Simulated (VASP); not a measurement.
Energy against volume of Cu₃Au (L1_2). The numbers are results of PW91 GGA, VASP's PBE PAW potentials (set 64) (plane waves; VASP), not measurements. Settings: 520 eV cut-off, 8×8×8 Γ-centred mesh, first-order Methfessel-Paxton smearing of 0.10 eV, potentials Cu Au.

```json
[
 {"V (Å³/atom)": "13.160", "E (eV/atom)": "-3.64641"},
 {"V (Å³/atom)": "13.567", "E (eV/atom)": "-3.65375"},
 {"V (Å³/atom)": "13.974", "E (eV/atom)": "-3.65018"},
 {"V (Å³/atom)": "14.381", "E (eV/atom)": "-3.63756"}
]
```

Problem. Fit these four points and predict the energy of the run at 12.753 Å³/atom.

Solution. A cubic in V^(−2/3), the third-order Birch-Murnaghan form, passes through the four points with V0 = 13.63 Å³/atom and B0 = 140 GPa, and gives -3.6259 eV/atom there. The run gave -3.6260 eV/atom, -0.1 meV/atom from the fit; all five points give B0 = 139 GPa.

The compound is Cu3Au in the L1_2 structure. It was relaxed first.
